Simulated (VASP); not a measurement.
OSZICAR of a VASP run on EuS (rock salt):

**OSZICAR**
```
       N       E                     dE             d eps       ncg     rms          rms(c)
DAV:   1     0.738451264603E+02    0.73845E+02   -0.58256E+03   646   0.112E+03
DAV:   2    -0.407383595803E+01   -0.77919E+02   -0.74150E+02   952   0.296E+02
DAV:   3    -0.108762316742E+02   -0.68024E+01   -0.66664E+01  1034   0.677E+01
DAV:   4    -0.110003954599E+02   -0.12416E+00   -0.12383E+00  1044   0.799E+00
DAV:   5    -0.110020644913E+02   -0.16690E-02   -0.16681E-02   975   0.914E-01    0.143E+01
DAV:   6    -0.107720894333E+02    0.22998E+00   -0.70727E-01  1028   0.507E+00    0.976E+00
DAV:   7    -0.107916553980E+02   -0.19566E-01   -0.15056E-01  1105   0.272E+00    0.257E+00
DAV:   8    -0.107932427932E+02   -0.15874E-02   -0.22923E-02  1003   0.103E+00    0.101E-01
DAV:   9    -0.107937366627E+02   -0.49387E-03   -0.73521E-04   830   0.239E-01    0.112E-01
DAV:  10    -0.107941220288E+02   -0.38537E-03   -0.53408E-04   799   0.175E-01    0.475E-02
DAV:  11    -0.107941237322E+02   -0.17034E-05   -0.41278E-05  1044   0.483E-02    0.146E-02
DAV:  12    -0.107941251566E+02   -0.14243E-05   -0.38839E-06   810   0.149E-02    0.846E-03
DAV:  13    -0.107941250799E+02    0.76654E-07   -0.75183E-07  1116   0.733E-03
   1 F= -.10794125E+02 E0= -.10794125E+02  d E =-.157723E-11
```

Which electronic solver shows in the log?

It is blocked Davidson (ALGO = Normal, or the opening steps of other solvers). The INCAR had ALGO = Normal.

Can the final energy be trusted as converged?

The calculation finished and met its thresholds. It stopped with EDIFF = 1E-7, NELM = 100 (AM05 GGA, plane waves, VASP's PBE PAW potentials (set 64)). The 4f electrons are frozen in the core of the lanthanide potential, so 4f levels, which can set the real gap, and their magnetism are missing.

The compound is EuS in the rock salt structure. This cell is one point of a volume scan, at 1.03 of the reference volume.
